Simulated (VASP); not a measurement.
# Zn13S11 (a cell with a defect) in VASP: single point with HSE06

Aim: the single point of Zn13S11 (a cell with a defect) with HSE06.

Everything below comes from runs of VASP 6.6.1. Logs are shortened: lines on timing, memory, paths and dates and some standing lists are left out, and cuts for length are marked.

**1. The cell of the first run**

The cell holds a defect, 24 atoms: a = 7.575 Å, b = 7.575 Å, c = 11.362 Å, α = 60.00°, β = 60.00°, γ = 60.00°.

**2. Single point, HSE06**

File POSCAR:

```
Zn13S11
1.0
    0.0000000000      5.3562680000      5.3562680000
    5.3562680000      0.0000000000      5.3562680000
    8.0344020000      8.0344020000      0.0000000000
Zn S
13 11
Direct
    0.0118390000      0.9931720000      0.9933620000
    0.0385630000      0.9930970000      0.6508250000
    0.4757190000      0.4599770000      0.3232660000
    0.5332610000      0.5653590000      0.4509550000
    0.0184120000      0.0025410000      0.3313600000
    0.4774880000      0.5134720000      0.9980090000
    0.5608450000      0.4864430000      0.6692230000
    0.0096470000      0.5050140000      0.0031120000
    0.5103690000      0.9416360000      0.2979150000
    0.0318530000      0.5069470000      0.6647310000
    0.5126240000      0.9815820000      0.9963790000
    0.7736130000      0.6983480000      0.4218970000
    0.5248240000      0.0181200000      0.6500540000
    0.1348110000      0.1219510000      0.0785790000
    0.1464670000      0.1272110000      0.7423740000
    0.1447330000      0.1325010000      0.4051320000
    0.6298490000      0.6074970000      0.0806840000
    0.6494700000      0.6362010000      0.7581430000
    0.1110330000      0.6237570000      0.1010290000
    0.6468910000      0.0837710000      0.4079830000
    0.1567360000      0.6175810000      0.7554120000
    0.6327960000      0.1389430000      0.0579880000
    0.0996970000      0.6288890000      0.4218150000
    0.6578880000      0.1037430000      0.7509130000
```

File INCAR.step1:

```
PREC = Accurate
ENCUT = 400
EDIFF = 1E-5
ISMEAR = -1
SIGMA = 0.05
LREAL = F
LASPH = T
NELM = 120
ALGO = Normal
ISIF = 2
LWAVE = T
LCHARG = F
GGA = PE
NELECT = 224.0
ISYM = 0
NBANDS = 129
GGA_COMPAT = F
```

File INCAR.step2:

```
PREC = Accurate
ENCUT = 400
EDIFF = 1E-6
ISMEAR = -1
SIGMA = 0.05
LREAL = F
LASPH = T
NELM = 120
ALGO = Normal
ISIF = 2
LWAVE = F
LCHARG = F
GGA = PE
LHFCALC = T
HFSCREEN = 0.2079
PRECFOCK = Fast
ISTART = 1
NELECT = 224.0
ISYM = 0
NBANDS = 129
GGA_COMPAT = F
```

File KPOINTS:

```
Automatic mesh
0
Gamma
  1 1 1
  0.25 0.25 0.25
```

Potentials or basis: VASP PAW PBE potentials, release 64 (Zn, S).

Launch:

```
$ cat potpaw_PBE.64/Zn/POTCAR potpaw_PBE.64/S/POTCAR > POTCAR
$ cp INCAR.step1 INCAR
$ mpirun -np 1 vasp_std > vasp.out
$ cp INCAR.step2 INCAR
$ mpirun -np 1 vasp_std > vasp.out
```

OUTCAR:

```text
PREC = Accurate
   ENCUT = 400
   EDIFF = 1E-6
   ISMEAR = -1
   LREAL = F
   LASPH = T
   NELM = 120
   ISIF = 2
   GGA = PE
   LHFCALC = T
   HFSCREEN = 0.2079
   PRECFOCK = Fast
   ISTART = 1
   NELECT = 224.0
   ISYM = 0

 ion  position               nearest neighbor table
   1  0.012  0.993  0.993-  19 2.30  15 2.33  14 2.35  22 2.35
   2  0.039  0.993  0.651-  16 2.28  21 2.33  15 2.35  24 2.36
   3  0.476  0.460  0.323-   4 2.25  17 2.28  20 2.35  23 2.37
   4  0.533  0.565  0.451-   3 2.25  12 2.31   7 2.34   9 2.46
   5  0.018  0.003  0.331-  16 2.27  20 2.33  23 2.33  14 2.35
   6  0.477  0.513  0.998-  18 2.26  19 2.28  17 2.30  22 2.33
   7  0.561  0.486  0.669-  18 2.31   4 2.34  24 2.38  21 2.50  12 2.57
   8  0.010  0.505  0.003-  19 2.28  21 2.30  17 2.36  14 2.37
   9  0.510  0.942  0.298-  22 2.30  16 2.37  12 2.43   4 2.46  20 2.75
  10  0.032  0.507  0.665-  23 2.29  21 2.30  15 2.35  18 2.37
  11  0.513  0.982  0.996-  24 2.28  22 2.30  17 2.31  14 2.34
  12  0.774  0.698  0.422-  23 2.25   4 2.31   9 2.43  20 2.52   7 2.57
  13  0.525  0.018  0.650-  20 2.28  24 2.30  15 2.34  18 2.38
  14  0.135  0.122  0.079-  11 2.34   1 2.35   5 2.35   8 2.37
  15  0.146  0.127  0.742-   1 2.33  13 2.34   2 2.35  10 2.35
  16  0.145  0.133  0.405-   5 2.27   2 2.28   9 2.37
  17  0.630  0.607  0.081-   3 2.28   6 2.30  11 2.31   8 2.36
  18  0.649  0.636  0.758-   6 2.26   7 2.31  10 2.37  13 2.38
  19  0.111  0.624  0.101-   8 2.28   6 2.28   1 2.30
  20  0.647  0.084  0.408-  13 2.28   5 2.33   3 2.35  12 2.52   9 2.75
  21  0.157  0.618  0.755-  10 2.30   8 2.30   2 2.33   7 2.50
  22  0.633  0.139  0.058-  11 2.30   9 2.30   6 2.33   1 2.35
  23  0.100  0.629  0.422-  12 2.25  10 2.29   5 2.33   3 2.37
  24  0.658  0.104  0.751-  11 2.28  13 2.30   2 2.36   7 2.38

IMPORTANT INFORMATION: All symmetrisations will be switched off!
NOSYMM: (Re-)initialisation of all symmetry stuff for point group C_1.

----------------------------------------------------------------------------------------

                                     Primitive cell

  volume of cell :     461.0077

  direct lattice vectors                    reciprocal lattice vectors
     0.000000000  5.356268000  5.356268000    -0.093348578  0.093348578  0.093348578
     5.356268000  0.000000000  5.356268000     0.093348578 -0.093348578  0.093348578
     8.034402000  8.034402000  0.000000000     0.062232385  0.062232385 -0.062232385

  length of vectors
     7.574906849  7.574906849 11.362360274     0.161684480  0.161684480  0.107789653

  position of ions in fractional coordinates (direct lattice)
     0.011839000  0.993172000  0.993362000
     0.038563000  0.993097000  0.650825000
     0.475719000  0.459977000  0.323266000
     0.533261000  0.565359000  0.450955000
     0.018412000  0.002541000  0.331360000
     0.477488000  0.513472000  0.998009000
[... 16 lines left out ...]
     0.099697000  0.628889000  0.421815000
     0.657888000  0.103743000  0.750913000

  ion indices of the primitive-cell ions
   primitive index   ion index
                 1           1
                 2           2
                 3           3
                 4           4
                 5           5
                 6           6
[... 16 lines left out ...]
                23          23
                24          24

----------------------------------------------------------------------------------------

 KPOINTS: Automatic mesh

Automatic generation of k-mesh.
 Grid dimensions read from file:
 generate k-points for:    1    1    1

 Generating k-lattice:

  Cartesian coordinates                     Fractional coordinates (reciprocal lattice)
    -0.093348578  0.093348578  0.093348578     1.000000000  0.000000000  0.000000000
     0.093348578 -0.093348578  0.093348578     0.000000000  1.000000000  0.000000000
     0.062232385  0.062232385 -0.062232385     0.000000000  0.000000000  1.000000000

  Length of vectors
     0.161684480  0.161684480  0.107789653

  Shift w.r.t. Gamma in fractional coordinates (k-lattice)
     0.250000000  0.250000000  0.250000000

 Subroutine IBZKPT returns following result:
 ===========================================

 Found      1 irreducible k-points:

 Following reciprocal coordinates:
            Coordinates               Weight
  0.250000  0.250000  0.250000      2.000000
   k-points           NKPTS =      1   k-points in BZ     NKDIM =      2   number of bands    NBANDS=    129
   number of dos      NEDOS =    301   number of ions     NIONS =     24
   total plane-waves  NPLWV = 200000
   dimension x,y,z NGX =    50 NGY =   50 NGZ =   80
   dimension x,y,z NGXF=   100 NGYF=  100 NGZF=  160
   ions per type =              13  11
   NGX,Y,Z   is equivalent  to a cutoff of  10.97, 10.97, 11.71 a.u.
   NGXF,Y,Z  is equivalent  to a cutoff of  21.95, 21.95, 23.41 a.u.
 SYSTEM =  unknown system
   PREC   = accura    normal or accurate (medium, high low for compatibility)
   ISTART =      1    job   : 0-new  1-cont  2-samecut
   ICHARG =      0    charge: 1-file 2-atom 10-const
   ISPIN  =      1    spin polarized calculation?
   LNONCOLLINEAR =      F non collinear calculations
   LSORBIT =      F    spin-orbit coupling
   LASPH  =      T    aspherical Exc in radial PAW
   ENCUT  =  400.0 eV  29.40 Ry    5.42 a.u.  12.35 12.35 18.53*2*pi/ulx,y,z
   NELM   =    120;   NELMIN=  2; NELMDL=  0     # of ELM steps
   EDIFF  = 0.1E-05   stopping-criterion for ELM
   LREAL  =      F    real-space projection
   EDIFFG = 0.1E-04   stopping-criterion for IOM
   NSW    =      0    number of steps for IOM
   IBRION =     -1    ionic relax: 0-MD 1-quasi-New 2-CG
   NFREE  =      0    steps in history (QN), initial steepest desc. (CG)
   ISIF   =      2    stress and relaxation
   ISYM   =      0    0-nonsym 1-usesym 2-fastsym
   POTIM  = 0.5000    time-step for ionic-motion
   TEBEG  =    0.0;   TEEND  =   0.0 temperature during run
   PSTRESS=    0.0 pullay stress
   NELECT =     224.0000    total number of electrons
   NUPDOWN=      -1.0000    fix difference up-down
   EMIN   =  10.00;   EMAX   =-10.00  energy-range for DOS
   EFERMI =   0.00;   METHOD = LEGACY
   ISMEAR =    -1;   SIGMA  =   0.05  broadening in eV -4-tet -1-fermi 0-gaus
   EFERMI_NEDOS =   21; number of points for ismear=-14 and -15
   IALGO  =     38    algorithm
   IMIX   =      1    mixing-type and parameters
     AMIX     =   0.40;   BMIX     =  1.00
     AMIX_MAG =   1.60;   BMIX_MAG =  1.00
  volume/ion in A,a.u.               =      19.21       129.63
  Fermi-wavevector in a.u.,A,eV,Ry     =   1.287028  2.432131 22.537262  1.656442
  Thomas-Fermi vector in A             =   2.419067
   LORBIT       =      0    0 simple, 1 ext, 2 COOP (PROOUT), +10 PAW based schemes
   GGA     = PE    functional components
   LHFCALC =     T    Hartree Fock is set to
   PRECFOCK=fast      Normal, Fast or Accurate (Low or Medium for compatibility)
   ENCUT4O =  -1.0   cutoff for four orbital integrals eV
   NKREDX  =     1    reduce k-point grid by
   NKREDY  =     1    reduce k-point grid by
   NKREDZ  =     1    reduce k-point grid by
   AEXX    =    0.2500 exact exchange contribution
   HFSCREEN=    0.2079 screening length (either q_TF or 0.3 A-1)
   HFSCREENC=   0.2079 screening length for correlation (either q_TF or 0.3 A-1)
   ENCUTFOCK=  -1.0 apply spherical cutoff to Coloumb kernel
   IVDW    =     0    specifies the selected vdW correction
   LEPSILON=     F    determine dielectric tensor
   LRPA    =     F    only Hartree local field effects (RPA)
 non-spin polarized calculation
  energy-cutoff  :      400.00
  volume of cell :      461.01
 maximum number of plane-waves:      8373
 NGX is ok and might be reduce to    50
  NGX = 28; NGY = 28; NGZ = 40

 number of electron     223.9999991 magnetization

 Free energy of the ion-electron system (eV)
  ---------------------------------------------------
  ext. energy  EPLUGINS =         0.00000000
  ---------------------------------------------------
  free energy    TOTEN  =       -81.51431907 eV

  energy without entropy =      -81.51431907  energy(sigma->0) =      -81.51431907

 E-fermi :   4.5415     XC(G=0):  -8.1755

 val. band max:        3.3751351597   @ k =   0.2500   0.2500   0.2500
 cond. band min:       5.7152796389   @ k =   0.2500   0.2500   0.2500
 fundamental gap:      2.3401444792
 Fermi energy:         4.5415353375

 k-point     1 :       0.2500    0.2500    0.2500
  band No.  band energies     occupation
      1     -12.9868      2.00000
      2     -12.3629      2.00000
      3     -12.2948      2.00000
      4     -12.1644      2.00000
      5     -12.1171      2.00000
      6     -12.0385      2.00000
[... 116 lines left out ...]
    123       7.2456      0.00000
    124       7.3817      0.00000
 [bands above 124 left out]

------------------------ aborting loop because EDIFF is reached ----------------------------------------

  FORCE on cell =-STRESS in cart. coord.  units (eV):
  Direction    XX          YY          ZZ          XY          YZ          ZX
  --------------------------------------------------------------------------------------
  -------------------------------------------------------------------------------------
  Total       30.4394750     34.4343321     27.1771933      0.3717155     -0.0902307      2.4737587
  in kB      105.7887753    119.6724260     94.4511033      1.2918530     -0.3135862      8.5972540
  external PRESSURE =     106.6374349 kB  Pullay stress =       0.0000000 kB

 VOLUME and BASIS-vectors are now :
 -----------------------------------------------------------------------------
  energy-cutoff  :      400.00
  volume of cell :      461.01
      direct lattice vectors                 reciprocal lattice vectors
     0.000000000  5.356268000  5.356268000    -0.093348578  0.093348578  0.093348578
     5.356268000  0.000000000  5.356268000     0.093348578 -0.093348578  0.093348578
     8.034402000  8.034402000  0.000000000     0.062232385  0.062232385 -0.062232385

 POSITION                                       TOTAL-FORCE (eV/Angst)
 -----------------------------------------------------------------------------------
     13.30077      8.04448      5.38311         0.007893      0.018931     -0.047356
     10.54828      5.43554      5.52585        -0.007077     -0.012405      0.004892
      5.06101      5.14533      5.01184        -0.023006     -0.010992     -0.084763
      6.65137      6.47944      5.88450        -0.070996      0.022596     -0.007174
      2.67589      2.76090      0.11223         0.044280      0.008568      0.023346
     10.76870     10.57596      5.30785         0.015636     -0.004060     -0.061262
[... 16 lines left out ...]
      6.75753      3.92304      3.90250         0.014889     -0.084505     -0.031022
      6.58881      9.55696      4.07950         0.009838      0.059210      0.006525
 -----------------------------------------------------------------------------------
    total drift:                               -0.000671      0.002059     -0.000016

  FREE ENERGIE OF THE ION-ELECTRON SYSTEM (eV)
  ---------------------------------------------------
  free  energy   TOTEN  =       -81.5143190658 eV

  energy  without entropy=      -81.5143190654  energy(sigma->0) =      -81.51431907
```

Wall time 27 min (1 thread of AMD EPYC 7R13, shared host); peak memory 0.62 GiB.

What came out:

| Quantity | Value |
| --- | --- |
| Free energy | -81.5143 eV |
| Largest force | 0.175 eV/Å |

Forces in eV/Å, atoms in the order of the input:
```
Zn   0.008  0.019 -0.047
Zn  -0.007 -0.012  0.005
Zn  -0.023 -0.011 -0.085
Zn  -0.071  0.023 -0.007
Zn   0.044  0.009  0.023
Zn   0.016 -0.004 -0.061
Zn   0.069  0.117 -0.111
Zn   0.025  0.016 -0.045
Zn   0.031 -0.088  0.024
Zn  -0.008  0.014 -0.013
Zn  -0.010 -0.010 -0.033
Zn  -0.090  0.054  0.066
Zn   0.009 -0.032  0.019
S   -0.007  0.005  0.030
S   -0.006  0.002  0.004
S    0.029 -0.053  0.048
S   -0.025 -0.004  0.047
S   -0.008 -0.009  0.054
S    0.018  0.008 -0.010
S   -0.034 -0.001  0.009
S    0.027  0.025  0.026
S   -0.010 -0.042  0.081
S    0.015 -0.085 -0.031
S    0.010  0.059  0.007
```

Caveat: the k points lie up to 1.02 Å⁻¹ apart; the cell carries a net charge on a neutralising background, which shifts energy and pressure; the cell is charged against a uniform background, so pressure and absolute levels hang on convention; the PAW data sets were made with another functional, which shifts forces and pressure a little.
